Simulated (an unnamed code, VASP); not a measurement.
# FeAs (Westerveldite) in two plane-wave programs

One calculation is typed for both programs; each brings its own data sets and cutoff. How far apart do they land? The cell is taken from a series of VASP runs on this material, whose earlier steps may have relaxed, scaled or displaced it; both programs get it as it stands.

Program: the unnamed code. Level of theory: plane waves, with VASP 6.6.1 beside it; zone-centre phonons at PBEsol, DFT+U. Results are calculated unless marked as measured.

## Step 1: Set-up

It takes space group Pnma (No. 62, orthorhombic). Conventional cell: a = 5.786 Å, b = 3.377 Å, c = 5.971 Å, α = 90.00°, β = 90.00°, γ = 90.00°. Nearest to Fe lie 6 As at 2.44 to 2.62 Å and 2 Fe at 2.71 Å. Nearest to As lie 6 Fe at 2.44 to 2.62 Å. Farther neighbours are not listed.

As a file:

```cif
data_structure
_symmetry_space_group_name_H-M 'P 1'
_symmetry_Int_Tables_number 1
_cell_length_a 5.7858
_cell_length_b 3.3769
_cell_length_c 5.9711
_cell_angle_alpha 90.000
_cell_angle_beta 90.000
_cell_angle_gamma 90.000
_cell_volume 116.66
loop_
_atom_site_label
_atom_site_type_symbol
_atom_site_fract_x
_atom_site_fract_y
_atom_site_fract_z
_atom_site_occupancy
Fe1 Fe 0.98999 0.75000 0.17776 1
Fe2 Fe 0.01001 0.25000 0.82224 1
Fe3 Fe 0.51001 0.25000 0.67776 1
Fe4 Fe 0.48999 0.75000 0.32224 1
As5 As 0.81411 0.75000 0.58247 1
As6 As 0.18589 0.25000 0.41753 1
As7 As 0.68589 0.25000 0.08247 1
As8 As 0.31411 0.75000 0.91753 1
```

## Step 2: unnamed code: zone-centre phonons, PBEsol, DFT+U

The unnamed code runs on its default PAW (the set named soft_2) files.

Second derivatives magnify differences that forces hide, and they need a tight electronic threshold.

Contents of input.yaml:

```yaml
crystal:
  lattice:
    - [5.7857844362, 0.0, 0.0]
    - [0.0, 3.3769213694, 0.0]
    - [0.0, 0.0, 5.9710901298]
  atoms:
    - { symbol: Fe, position: [0.9899898617, 0.75, 0.1777621691], spin: 2.728 }
    - { symbol: Fe, position: [0.0100101383, 0.25, 0.8222378309], spin: 2.728 }
    - { symbol: Fe, position: [0.5100101383, 0.25, 0.6777621691], spin: 2.728 }
    - { symbol: Fe, position: [0.4899898617, 0.75, 0.3222378309], spin: 2.728 }
    - { symbol: As, position: [0.8141077932, 0.75, 0.5824691425], spin: -0.107 }
    - { symbol: As, position: [0.1858922068, 0.25, 0.4175308575], spin: -0.107 }
    - { symbol: As, position: [0.6858922068, 0.25, 0.0824691425], spin: -0.107 }
    - { symbol: As, position: [0.3141077932, 0.75, 0.9175308575], spin: -0.107 }
hamiltonian:
  xc: pbesol
  pseudopotentials: { kind: paw }
  hubbard: { sites: [{ species: Fe, l: d, u_eff: 3.0 }] }
magnetization:
  spin_polarized: true
kpoints:
  mp_grid: { grid: [5, 9, 5] }
scf:
  occupations: { method: methfessel_paxton, width: 0.2 }
phonons:
  method: dfpt
  qpoints: [[0, 0, 0]]
```

Launch:

```
dft run input.yaml --threads 4 --pin off --max-ram 9216MiB --backend cpu --events-out ev --progress --plain --runs-dir out
```

Numbers of over 12 decimals in the logs are rounded to 6 here.

Log:

```text
Fe: projections on atomic orbitals take those of the free atom [Ne] 3s2 3p6 3d6 4s2, of charge +0.00 (hamiltonian.pseudopotentials.projection_atoms); the dataset's partial waves leave at most 1.1e-6 of an orbital's norm unspanned inside its sphere
As: projections on atomic orbitals take those of the free atom [Ar] 3d10 4s2 4p3, of charge +0.00 (hamiltonian.pseudopotentials.projection_atoms); the dataset's partial waves leave at most 1.7e-6 of an orbital's norm unspanned inside its sphere
Engine: dft, x86_64-unknown-linux-gnu
Pseudopotentials: kind: paw
Pseudopotential: Fe, paw, valence charge 16, recommended cutoff 420 eV (normal), Fe.paw
Pseudopotential: As, paw, valence charge 15, recommended cutoff 420 eV (normal), As.paw
Functional definition: PBEsol
  exchange = pbesol_x
  correlation = pbesol_c
Crystal: 8 atoms, lattice volume = 116.664 Å³
Basis set: ecut = 420 eV, 2271 PW (Γ), exchange–correlation on 80×48×80 points (8 copies of the dense FFT grid, shifted against one another)
Bands: 82, of which v1, the nominal top of the filled ones, is band 62 counted from 1 (61 counted from 0)
Symmetry: 8 space group operations
Space group: Pnma (ITA 62), of the structure as read, at distance tolerance 4.9e-5 Å
Magnetic group: BNS 62.441 (UNI 539), of the structure as read, at distance tolerance 4.9e-5 Å
k-points: 45 of 225
Non-local potential: Fe, projectors of the file, l = 0: 3, l = 1: 2, l = 2: 3, l = 3: 1
Non-local potential: As, projectors of the file, l = 0: 2, l = 1: 2, l = 2: 3, l = 3: 1
PAW form: soft (Blöchl's): semilocal exchange-correlation on the pseudo side does not see the compensation charge
PAW frozen core: Fe, regenerated for the run's functional, and the local potential with it (the file was generated under x = pbe(κ = 0.804, μ = 0.219515), c = pbe(β = 0.066725))
PAW frozen core: As, regenerated for the run's functional, and the local potential with it (the file was generated under x = pbe(κ = 0.804, μ = 0.219515), c = pbe(β = 0.066725))
PAW one-centre angular grid: Fe, 590 points (default); XC on 64 Gauss nodes
PAW one-centre angular grid: As, 590 points (default); XC on 64 Gauss nodes
Initial density: superposition of atomic densities (chi_scale 0.1, normalization cell)
Starting moments: Σ|m| = 11.34 μB on 8 of 8 sites
Initial wavefunctions: pseudopotential atomic-orbital guess
Functional: x = pbesol(κ = 0.804, μ = 0.123457), c = pbesol(β = 0.046)
SCF 1 converged in 32 iterations: F = -37039.805776 eV  dr2 = 2.20e-8
  greatest PAW one-centre occupation: 1.003 electrons in one spin orbital (limit 2), on the Fe atom at site 3 (counted from 0), in its partial waves of l = 1
k-points: 113 of 225 (irreducible under 1 space group operation, time reversal used)
Initial density: read from a saved state, or passed on in memory by an earlier SCF of this step, an earlier step, the calling program or the single point that the run made first
Stability of the state it starts from, as read at its close in the collinear treatment: not read, because cold or Methfessel-Paxton smearing, or corrected tetrahedra, fill the levels in a way that the test cannot read (fill_not_monotonic); its run was given moments
Starting moments: Σ|m| = 11.34 μB on 8 of 8 sites; this step starts from the density that it was given
iter 1 solved again at ethr=4.15e-8 eV; its pass at ethr=3.10e-3 eV (dr2=5.14e-5 eV) is discarded
SCF iter   1: F=—  HF=-37039.805774 eV  |F-HF|=—  |Δ(HF+E_count)|=         —  Δρ=5.12e-6 (↑2.23e-6 ↓5.12e-6)  dr2=2.22e-8  dr2_m=5.95e-9  M=9.928 μB ∫|m|=11.470 μB  β_m=0.30  ethr=4.15e-8  ⟨swp⟩=3.0  Hψ=112792  notcnv=0
preconditioner: auto → Kerker (q_TF=auto, 2.756 Å⁻¹)  [metal: Δε(μ)=0.002 eV  Ē_g=9.381 eV  σ=0.200 eV  W_gap=0.01  n_scr=38 (ndim 8)  ℏωp=24.8 eV  f_vac=0.000  D(μ)=4.73/eV (n_scr^D=38)]
spin=Collinear: Kerker preconditioning applied to the charge; magnetization (m = ρ↑ − ρ↓) channel mixes plain (no charge-response kernel on spin).
SCF iter   2: F=—  HF=-37039.805776 eV  |F-HF|=—  |Δ(HF+E_count)|=   1.49e-6  S|Δr|=    0.00e0  Δρ=4.47e-6 (↑1.38e-6 ↓4.47e-6)  dr2=1.16e-8  dr2_m=4.92e-9  M=9.928 μB ∫|m|=11.470 μB  β_m=0.65  ethr=1.79e-11  ⟨swp⟩=2.3  Hψ=32251  notcnv=0
SCF iter   3: F=—  HF=-37039.805776 eV  |F-HF|=—  |Δ(HF+E_count)|=   6.77e-8  S|Δr|=    0.00e0  Δρ=3.36e-6 (↑7.89e-7 ↓3.36e-6)  dr2=8.50e-9  dr2_m=2.49e-9  M=9.928 μB ∫|m|=11.470 μB  β_m=0.81  ethr=9.38e-12  ⟨swp⟩=2.0  Hψ=32183  notcnv=0
SCF iter   4: F=—  HF=-37039.805776 eV  |F-HF|=—  |Δ(HF+E_count)|=   4.54e-8  S|Δr|=    0.00e0  Δρ=3.91e-6 (↑3.32e-6 ↓3.91e-6)  dr2=4.01e-8  dr2_m=1.24e-9  M=9.928 μB ∫|m|=11.470 μB  β_m=0.90  ethr=6.85e-12  ⟨swp⟩=2.0  Hψ=32825  notcnv=0
SCF iter   5: F=—  HF=-37039.805776 eV  |F-HF|=—  |Δ(HF+E_count)|=   2.48e-8  S|Δr|=    0.00e0  Δρ=3.14e-6 (↑8.24e-7 ↓3.14e-6)  dr2=9.57e-9  dr2_m=3.07e-9  M=9.929 μB ∫|m|=11.470 μB  β_m=0.80  ethr=6.85e-12  ⟨swp⟩=2.0  Hψ=32758  notcnv=0
SCF iter   6: F=—  HF=-37039.805776 eV  |F-HF|=—  |Δ(HF+E_count)|=   1.91e-8  S|Δr|=    0.00e0  Δρ=4.31e-6 (↑1.29e-6 ↓4.31e-6)  dr2=2.88e-8  dr2_m=3.20e-9  M=9.929 μB ∫|m|=11.470 μB  β_m=0.90  ethr=6.85e-12  ⟨swp⟩=2.0  Hψ=31688  notcnv=0
SCF iter   7: F=—  HF=-37039.805776 eV  |F-HF|=—  |Δ(HF+E_count)|=   3.28e-8  S|Δr|=    0.00e0  Δρ=1.93e-6 (↑6.52e-7 ↓1.93e-6)  dr2=4.11e-9  dr2_m=7.29e-10  M=9.929 μB ∫|m|=11.470 μB  β_m=0.94  ethr=6.85e-12  ⟨swp⟩=2.0  Hψ=32783  notcnv=0
SCF iter   8: F=—  HF=-37039.805776 eV  |F-HF|=—  |Δ(HF+E_count)|=   1.70e-8  S|Δr|=    0.00e0  Δρ=1.50e-6 (↑2.31e-7 ↓1.50e-6)  dr2=1.93e-9  dr2_m=5.89e-10  M=9.929 μB ∫|m|=11.470 μB  β_m=0.97  ethr=3.32e-12  ⟨swp⟩=2.0  Hψ=32834  notcnv=0
SCF iter   9: F=—  HF=-37039.805776 eV  |F-HF|=—  |Δ(HF+E_count)|=   5.99e-9  S|Δr|=    0.00e0  Δρ=9.26e-7 (↑2.09e-7 ↓9.26e-7)  dr2=8.55e-10  dr2_m=2.15e-10  M=9.929 μB ∫|m|=11.470 μB  β_m=0.99  ethr=1.56e-12  ⟨swp⟩=2.0  Hψ=32745  notcnv=0
SCF iter  10: F=—  HF=-37039.805776 eV  |F-HF|=—  |Δ(HF+E_count)|=   2.23e-9  S|Δr|=    0.00e0  Δρ=2.59e-7 (↑5.80e-8 ↓2.59e-7)  dr2=4.87e-11  dr2_m=1.87e-11  M=9.929 μB ∫|m|=11.470 μB  β_m=0.99  ethr=1.00e-12  ⟨swp⟩=2.0  Hψ=32771  notcnv=0
SCF iter  11: F=-37039.805776 eV  HF=-37039.805776 eV  |F-HF|=2.18e-11  |Δ(HF+E_count)|=  9.46e-11  S|Δr|=    0.00e0  Δρ=9.98e-8 (↑3.73e-8 ↓9.98e-8)  dr2=7.46e-12  dr2_m=2.98e-12  M=9.929 μB ∫|m|=11.470 μB  ethr=1.00e-12  ⟨swp⟩=4.1  Hψ=80302  notcnv=0
SCF 2 converged in 11 iterations: F = -37039.805776 eV  dr2 = 7.46e-12
  greatest PAW one-centre occupation: 1.003 electrons in one spin orbital (limit 2), on the Fe atom at site 1 (counted from 0), in its partial waves of l = 1
this state was not tested for a lower state beside it, because cold or Methfessel-Paxton smearing, or corrected tetrahedra, fill the levels in a way that the test cannot read (fill_not_monotonic; see scf.lower_state_search)
DFPT response loops at Γ: preconditioner auto → Kerker (q_TF=auto, 2.756 Å⁻¹) (partly filled bands, converged f_vac=0.000); β = 1.00, the filter's whole step (`scf.mixing.beta` (0.30) is not read by the response loops under this deck's `scf.mixing.preconditioner`; to damp them name `kerker` or `kerker_dos`, under which they read `scf.mixing.beta`, and type it under 1.00, their step now; both keys bind the ground state too); Broyden in place of MSR1
SCF converged after 11 iterations
Magnetization: 9.9290 μB (66.9645 up, 57.0355 down)
Absolute magnetization: 11.4755 μB (∫|ρ↑−ρ↓|, with the PAW one-centre terms)
Spin contamination: 0.6890 ħ² per cell (⟨S²⟩ above its minimum at these occupations)
Per-site moments (μB) at R_I (Å): [(2.607765, 1.004601), (2.607765, 1.004601), (2.607765, 1.004601), (2.607765, 1.004601), (-0.093988, 1.004601), (-0.093988, 1.004601), (-0.093988, 1.004601), (-0.093988, 1.004601)]
Free energy (F): -37039.805776 eV
Harris-Foulkes:  -37039.805776 eV  (|F-HF|=2.18e-11)
Internal energy: -37039.802834 eV  (E = F + TS)
E sigma→0 (E₀):  -37039.805040 eV
Entropy (-TS):   -0.002942 eV (-0.368 meV/atom)
Fermi energy:    15.704907 eV
--- Per-component energies (eV) ---
  E_band       = -1712.392506
  E_kinetic    = 1816.462986
  E_local      = -14869.342509  (includes V_loc(G=0)·N_el)
  E_nonlocal   = -1770.164051
  E_hartree    = 7172.426223
  E_xc         = -783.123660
  E_vxc        = -922.602016  (∫ρ·V_xc dr)
  E_hubbard    = 7.222111  (on-site DFT+U / exact-exchange correction)
  E_vhub       = -26.318833  (the Hubbard potential's part of the band-sum identity)
  E_paw        = -12525.009002  (= ΣΔE_a)
  E_vpaw       = -285.283866  (= ΣTr[D̂ρ^β])
  E_aug_tail   = 0.003573  (compensation charges beyond the density's cutoff)
  E_ewald      = -16092.861027
  E_core_change = 4.582521  (= ΣΔE_core)
  E_smearing   = -0.002942  (= −TS)
  E_closure    = 0.000000  (closes the sum)
  Σ components = -37039.805776   (vs F -37039.805776, Δ=0.00e0)
--- Band table (eV; the first three rows and the last of 226) ---
  k-point 0 ↑: bands = [... 58 lower, 12.4905, 12.6359, 12.6652, 12.7488, 12.9993, 13.7178, 14.1604, 14.6094, ... 16 higher]
  k-point 1 ↑: bands = [... 58 lower, 12.5211, 12.5795, 12.5960, 12.6193, 12.7765, 14.1305, 14.5639, 14.7800, ... 16 higher]
  k-point 2 ↑: bands = [... 58 lower, 12.2723, 12.4124, 12.5194, 12.5645, 13.1507, 14.1460, 15.0297, 15.3799, ... 16 higher]
  k-point 112 ↓: bands = [... 58 lower, 16.1503, 16.2826, 16.7294, 16.8445, 16.8601, 17.0012, 17.2819, 17.5313, ... 16 higher]
Occupation matrices written to <dir>
--- Phonons (Γ-DFPT): 6 representative perturbations + reference, on 113 of 225 k-points (Σ response iterations 147) ---
  k mesh reduced under 1 symmetry operation, with k and −k counted as one. Each operation leaves every solved perturbation unchanged. A smaller set is not considered because the run has a Hubbard term
  ASR residual: 4.471e-5 → 0.000e0 eV/Å²; symmetrization residual: 1.310e-5 eV/Å²
  ASR residual per site (eV/Å²): 3.05e-5 3.05e-5 3.05e-5 3.05e-5 4.47e-5 4.47e-5 4.47e-5 4.47e-5
  Γ frequencies (cm⁻¹): 0.00 0.00 0.00 116.33 118.61 121.04 126.20 139.37 139.57 146.83 150.86 164.22 169.02 170.99 175.41 189.74 212.43 215.16 220.84 238.57 249.93 251.76 257.00 269.78
  non-analytic LO–TO correction: not included (Born effective charges unavailable; polar crystals: no LO–TO splitting at Γ)
--- Phonons (arbitrary-q DFPT): 1 explicit q-point ---
  q = [0, 0, 0] (of the zone-centre solve; hermiticity 3.13e-6, symmetrization 9.05e-7): -0.00 -0.00 0.00 116.33 118.61 121.04 126.20 139.37 139.57 146.83 150.86 164.22 169.02 170.99 175.41 189.74 212.43 215.16 220.84 238.57 249.93 251.76 257.00 269.78
  sum rule: each row above includes the acoustic sum rule's correction from the zone centre's row sums; it moved no ω² by more than (0.43 cm⁻¹)²
```

Wall time 31 min (4 threads of Intel Xeon Platinum 8375C at 2.90GHz (Ice Lake), shared host); peak memory 5.1 GiB; 1.9 h of CPU time.

Reading the cycles: dr2 is the Hartree energy of the density residual (eV), the measure of convergence; HF is the Harris–Foulkes estimate of the energy, which meets the free energy F at convergence.

[end of part 1 of 2]

[Lines on the potential files, build, host, timing and source positions are cut from VASP's logs without a mark.]

[Logs are printed without paths, hosts, clocks, repeated set-up lines and the standing remarks that a program may print on its own settings, such as how far it seeks lower states.]

[Hosts, paths, dates, database ids (printed as entryN), source tags and the programs' standing remarks are cut or masked in the printed files.]
